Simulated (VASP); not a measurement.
# CaPd3I (Pm-3m) in VASP: relaxation of the atoms with BLYP

Aim: the relaxation of the atoms of CaPd3I with BLYP.

All numbers are computed with VASP 6.6.1; they aren't measurements. Logs are shortened: lines on timing, memory, paths and dates and some standing lists are left out, and cuts for length are marked.

## (1) The structure

It takes space group Pm-3m (No. 221, cubic). Conventional cell: a = 4.846 Å, b = 4.846 Å, c = 4.846 Å, α = 90.00°, β = 90.00°, γ = 90.00°. Ca (site symmetry m-3m) has 12 Pd at 3.43 Å as nearest neighbours. Pd (site symmetry 4/mmm) is surrounded by 2 I at 2.42 Å. Around I (site symmetry m-3m) lie 6 Pd at 2.42 Å.

The cell was built by a generator and needn't be a form met in nature.

## (2) Relaxation of the atoms, BLYP

Contents of INCAR:

```
SYSTEM = CaPd3I
AGGAC    = 1.0          
AGGAX    = 1.0          
ALDAC    = 0.0          
ALDAX    = 1.0          
ALGO     = Normal         ! electronic algorithm
EDIFF    = 1E-6           ! SCF threshold, eV
EDIFFG   = -0.02          ! ionic threshold
ENCUT    = 520            ! plane-wave cutoff, eV
GGA      = B5             ! functional
IBRION   = 2              ! ionic algorithm
ISIF     = 2              ! what is computed and relaxed
ISMEAR   = 0              ! smearing method
LASPH    = .TRUE.         ! aspherical terms in the spheres
LCHARG   = .FALSE.        ! write CHGCAR
LREAL    = .FALSE.        ! projectors in reciprocal space
LWAVE    = .FALSE.        ! write WAVECAR
NELM     = 60             ! most SCF steps
NSW      = 40             ! ionic steps
PREC     = Single         ! precision mode
SIGMA    = 0.05           ! smearing width, eV
```

Contents of KPOINTS:

```
k-points
0
G
  6 6 6
  0 0 0
```

Contents of POSCAR:

```
CaPd3I
1.0
    4.8455104500      0.0000000000      0.0000000000
    0.0000000000      4.8455104500      0.0000000000
    0.0000000000      0.0000000000      4.8455104500
Ca Pd I
1 3 1
Selective dynamics
Direct
    0.0000000000      0.0000000000      0.0000000000  F F F
    0.5000000000      0.5000000000      0.0000000000  T T T
    0.0000000000      0.5000000000      0.5000000000  T T T
    0.5000000000      0.0000000000      0.5000000000  T T T
    0.5000000000      0.5000000000      0.5000000000  T T T
```

Potentials or basis: VASP PAW PBE potentials, release 64 (Ca_sv, Pd, I).

Run with:

```bash
> cat potpaw_PBE.64/Ca_sv/POTCAR potpaw_PBE.64/Pd/POTCAR potpaw_PBE.64/I/POTCAR > POTCAR
> mpirun -np 1 vasp_std > vasp.out
```

OUTCAR:

```text
SYSTEM = CaPd3I
   EDIFF = 1E-6
   EDIFFG = -0.02
   ENCUT = 520
   GGA = B5
   IBRION = 2
   ISIF = 2
   ISMEAR = 0
   LASPH = .TRUE.
   LREAL = .FALSE.
   NELM = 60
   NSW = 40
   PREC = Single

 ion  position               nearest neighbor table
   1  0.000  0.000  0.000-
   2  0.500  0.500  0.000-   5 2.42   5 2.42   3 3.43   3 3.43   4 3.43   4 3.43   4 3.43   4 3.43
                             3 3.43   3 3.43
   3  0.000  0.500  0.500-   5 2.42   5 2.42   2 3.43   2 3.43   4 3.43   2 3.43   4 3.43   4 3.43
                             2 3.43   4 3.43
   4  0.500  0.000  0.500-   5 2.42   5 2.42   2 3.43   2 3.43   2 3.43   3 3.43   3 3.43   2 3.43
                             3 3.43   3 3.43
   5  0.500  0.500  0.500-   2 2.42   3 2.42   4 2.42   2 2.42   4 2.42   3 2.42

  LATTYP: Found a simple cubic cell.
 ALAT       =     4.8455104500

  Lattice vectors:

 A1 = (   4.8455104500,   0.0000000000,   0.0000000000)
 A2 = (   0.0000000000,   4.8455104500,   0.0000000000)
 A3 = (   0.0000000000,   0.0000000000,   4.8455104500)

Analysis of symmetry for initial positions (statically):
=====================================================================
 Subroutine PRICEL returns:
 Original cell was already a primitive cell.

 Routine SETGRP: Setting up the symmetry group for a
 simple cubic supercell.

 Subroutine GETGRP returns: Found 48 space group operations
 (whereof 48 operations were pure point group operations)
 out of a pool of 48 trial point group operations.

The static configuration has the point symmetry O_h .

Analysis of symmetry for dynamics (positions and initial velocities):
=====================================================================
 Subroutine PRICEL returns:
 Original cell was already a primitive cell.

 Routine SETGRP: Setting up the symmetry group for a
 simple cubic supercell.

 Subroutine GETGRP returns: Found 48 space group operations
 (whereof 48 operations were pure point group operations)
 out of a pool of 48 trial point group operations.

The dynamic configuration has the point symmetry O_h .

Analysis of constrained symmetry for selective dynamics:
=====================================================================
 Subroutine PRICEL returns:
 Original cell was already a primitive cell.

 Routine SETGRP: Setting up the symmetry group for a
 simple cubic supercell.

 Subroutine GETGRP returns: Found 48 space group operations
 (whereof 48 operations were pure point group operations)
 out of a pool of 48 trial point group operations.

The constrained configuration has the point symmetry O_h .

 Subroutine INISYM returns: Found 48 space group operations
 (whereof 48 operations are pure point group operations),
 and found     1 'primitive' translations

----------------------------------------------------------------------------------------

                                     Primitive cell

  volume of cell :     113.7676

  direct lattice vectors                    reciprocal lattice vectors
     4.845510450  0.000000000  0.000000000     0.206376606  0.000000000  0.000000000
     0.000000000  4.845510450  0.000000000     0.000000000  0.206376606  0.000000000
     0.000000000  0.000000000  4.845510450     0.000000000  0.000000000  0.206376606

  length of vectors
     4.845510450  4.845510450  4.845510450     0.206376606  0.206376606  0.206376606

  position of ions in fractional coordinates (direct lattice)
     0.000000000  0.000000000  0.000000000
     0.500000000  0.500000000  0.000000000
     0.000000000  0.500000000  0.500000000
     0.500000000  0.000000000  0.500000000
     0.500000000  0.500000000  0.500000000

  ion indices of the primitive-cell ions
   primitive index   ion index
                 1           1
                 2           2
                 3           3
                 4           4
                 5           5

----------------------------------------------------------------------------------------

 KPOINTS: k-points

Automatic generation of k-mesh.
 Grid dimensions read from file:
 generate k-points for:    6    6    6

 Generating k-lattice:

  Cartesian coordinates                     Fractional coordinates (reciprocal lattice)
     0.034396101  0.000000000  0.000000000     0.166666667  0.000000000  0.000000000
     0.000000000  0.034396101  0.000000000     0.000000000  0.166666667  0.000000000
     0.000000000  0.000000000  0.034396101     0.000000000  0.000000000  0.166666667

  Length of vectors
     0.034396101  0.034396101  0.034396101

  Shift w.r.t. Gamma in fractional coordinates (k-lattice)
     0.000000000  0.000000000  0.000000000

 Subroutine IBZKPT returns following result:
 ===========================================

 Found     20 irreducible k-points:

 Following reciprocal coordinates:
            Coordinates               Weight
  0.000000  0.000000  0.000000      1.000000
  0.166667  0.000000  0.000000      6.000000
  0.333333  0.000000  0.000000      6.000000
  0.500000  0.000000  0.000000      3.000000
  0.166667  0.166667  0.000000     12.000000
  0.333333  0.166667  0.000000     24.000000
[... 12 lines left out ...]
  0.500000  0.500000  0.333333      6.000000
  0.500000  0.500000  0.500000      1.000000
   k-points           NKPTS =     20   k-points in BZ     NKDIM =     20   number of bands    NBANDS=     28
   number of dos      NEDOS =    301   number of ions     NIONS =      5
   total plane-waves  NPLWV =  46656
   dimension x,y,z NGX =    36 NGY =   36 NGZ =   36
   dimension x,y,z NGXF=    36 NGYF=   36 NGZF=   36
   ions per type =               1   3   1
   NGX,Y,Z   is equivalent  to a cutoff of  12.35, 12.35, 12.35 a.u.
   NGXF,Y,Z  is equivalent  to a cutoff of  12.35, 12.35, 12.35 a.u.
 SYSTEM =  CaPd3I
   PREC   = single    normal or accurate (medium, high low for compatibility)
   ISTART =      0    job   : 0-new  1-cont  2-samecut
   ICHARG =      2    charge: 1-file 2-atom 10-const
   ISPIN  =      1    spin polarized calculation?
   LNONCOLLINEAR =      F non collinear calculations
   LSORBIT =      F    spin-orbit coupling
   LASPH  =      T    aspherical Exc in radial PAW
   ENCUT  =  520.0 eV  38.22 Ry    6.18 a.u.   9.01  9.01  9.01*2*pi/ulx,y,z
   NELM   =     60;   NELMIN=  2; NELMDL= -5     # of ELM steps
   EDIFF  = 0.1E-05   stopping-criterion for ELM
   LREAL  =      F    real-space projection
   EDIFFG = -.2E-01   stopping-criterion for IOM
   NSW    =     40    number of steps for IOM
   IBRION =      2    ionic relax: 0-MD 1-quasi-New 2-CG
   NFREE  =      1    steps in history (QN), initial steepest desc. (CG)
   ISIF   =      2    stress and relaxation
   ISYM   =      2    0-nonsym 1-usesym 2-fastsym
   POTIM  = 0.5000    time-step for ionic-motion
   TEBEG  =    0.0;   TEEND  =   0.0 temperature during run
   PSTRESS=    0.0 pullay stress
   NELECT =      47.0000    total number of electrons
   NUPDOWN=      -1.0000    fix difference up-down
   EMIN   =  10.00;   EMAX   =-10.00  energy-range for DOS
   EFERMI =   0.00;   METHOD = LEGACY
   ISMEAR =     0;   SIGMA  =   0.05  broadening in eV -4-tet -1-fermi 0-gaus
   EFERMI_NEDOS =   21; number of points for ismear=-14 and -15
   IALGO  =     38    algorithm
   IMIX   =      4    mixing-type and parameters
     AMIX     =   0.40;   BMIX     =  1.00
     AMIX_MAG =   1.60;   BMIX_MAG =  1.00
  volume/ion in A,a.u.               =      22.75       153.55
  Fermi-wavevector in a.u.,A,eV,Ry     =   1.219274  2.304093 20.226811  1.486629
  Thomas-Fermi vector in A             =   2.354532
   LORBIT       =      0    0 simple, 1 ext, 2 COOP (PROOUT), +10 PAW based schemes
   GGA     = B5    functional components
   LHFCALC =     F    Hartree Fock is set to
   AEXX    =    0.0000 exact exchange contribution
   IVDW    =     0    specifies the selected vdW correction
   LEPSILON=     F    determine dielectric tensor
   LRPA    =     F    only Hartree local field effects (RPA)
 conjugate gradient relaxation of ions
 non-spin polarized calculation
 Gauss-broadening in eV      SIGMA  =   0.05
  energy-cutoff  :      520.00
  volume of cell :      113.77
 maximum number of plane-waves:      3112
   NGX = 19   NGY = 19   NGZ = 19

 number of electron      47.0000571 magnetization

 Free energy of the ion-electron system (eV)
  ---------------------------------------------------
  ext. energy  EPLUGINS =         0.00000000
  ---------------------------------------------------
  free energy    TOTEN  =       -14.81023638 eV

  energy without entropy =      -14.80716877  energy(sigma->0) =      -14.80870258

 E-fermi :   8.0409     XC(G=0):  -9.8119

 val. band max:        8.0367161424   @ k =   0.3333   0.0000   0.0000
 cond. band min:       8.0890399365   @ k =   0.5000   0.5000   0.3333
 fundamental gap:      0.0523237940
 Fermi energy:         8.0409446711

 k-point     1 :       0.0000    0.0000    0.0000
  band No.  band energies     occupation
      1     -34.4776      2.00000
      2     -15.5615      2.00000
      3     -15.5615      2.00000
      4     -15.5615      2.00000
      5      -9.3462      2.00000
      6       1.7676      2.00000
[... 20 lines left out ...]
     27      10.8653      0.00000
     28      10.8653      0.00000

 k-point     2 :       0.1667    0.0000    0.0000
  band No.  band energies     occupation
      1     -34.4775      2.00000
      2     -15.5635      2.00000
      3     -15.5615      2.00000
      4     -15.5615      2.00000
      5      -9.2685      2.00000
      6       0.8289      2.00000
[... 20 lines left out ...]
     27      10.4238      0.00000
     28      10.4238      0.00000

 k-point     3 :       0.3333    0.0000    0.0000
  band No.  band energies     occupation
      1     -34.4774      2.00000
      2     -15.5675      2.00000
      3     -15.5615      2.00000
      4     -15.5615      2.00000
      5      -9.1023      2.00000
      6      -0.3426      2.00000
[... 492 lines left out ...]
      3     -15.5670      2.00000
      4     -15.5654      2.00000
      5      -8.3744      2.00000
      6      -1.0870      2.00000
[... 20 lines left out ...]
     27      10.3335      0.00000
     28      10.8574      0.00000

 k-point    20 :       0.5000    0.5000    0.5000
  band No.  band energies     occupation
      1     -34.4771      2.00000
      2     -15.5667      2.00000
      3     -15.5667      2.00000
      4     -15.5667      2.00000
      5      -8.2678      2.00000
      6      -1.1279      2.00000
[... 20 lines left out ...]
     27      10.9308      0.00000
     28      10.9409      0.00000

------------------------ aborting loop because EDIFF is reached ----------------------------------------

  FORCE on cell =-STRESS in cart. coord.  units (eV):
  Direction    XX          YY          ZZ          XY          YZ          ZX
  --------------------------------------------------------------------------------------
  -------------------------------------------------------------------------------------
  Total       10.2807894     10.2807894     10.2807894      0.0000000     -0.0000000      0.0000000
  in kB      144.7832899    144.7832899    144.7832899      0.0000000     -0.0000000      0.0000000
  external PRESSURE =     144.7832899 kB  Pullay stress =       0.0000000 kB

 VOLUME and BASIS-vectors are now :
 -----------------------------------------------------------------------------
  energy-cutoff  :      520.00
  volume of cell :      113.77
      direct lattice vectors                 reciprocal lattice vectors
     4.845510450  0.000000000  0.000000000     0.206376606  0.000000000  0.000000000
     0.000000000  4.845510450  0.000000000     0.000000000  0.206376606  0.000000000
     0.000000000  0.000000000  4.845510450     0.000000000  0.000000000  0.206376606

 POSITION                                       TOTAL-FORCE (eV/Angst)
 -----------------------------------------------------------------------------------
      0.00000      0.00000      0.00000         0.000000      0.000000      0.000000
      2.42276      2.42276      0.00000         0.000000      0.000000      0.000000
      0.00000      2.42276      2.42276         0.000000      0.000000      0.000000
      2.42276      0.00000      2.42276         0.000000      0.000000      0.000000
      2.42276      2.42276      2.42276         0.000000      0.000000      0.000000
 -----------------------------------------------------------------------------------
    total drift:                                0.000000      0.000000     -0.000000

  FREE ENERGIE OF THE ION-ELECTRON SYSTEM (eV)
  ---------------------------------------------------
  free  energy   TOTEN  =       -14.8102363830 eV

  energy  without entropy=      -14.8071687746  energy(sigma->0) =      -14.80870258

 reached required accuracy - stopping structural energy minimisation
```

It took 40 s on 1 thread of Intel Xeon Platinum 8488C (Sapphire Rapids), shared host; peak memory 0.18 GiB.

These settings aren't checked as converged (typed here: PREC = Single; EDIFFG = -0.02): the numbers below hold their error.

What came out:

| Property | Result |
| --- | --- |
| Free energy | -14.8102 eV |
| Pressure after relaxing | 14.5 GPa |
| Band gap on the k mesh | none (metal or under the smearing width) |

Caveat: the relaxation stopped at its first step, so nothing moved; the PAW data sets were made with another functional, which shifts forces and pressure a little; an odd number of electrons without spin polarisation forces a metal; a magnetic or distorted state may lie lower.
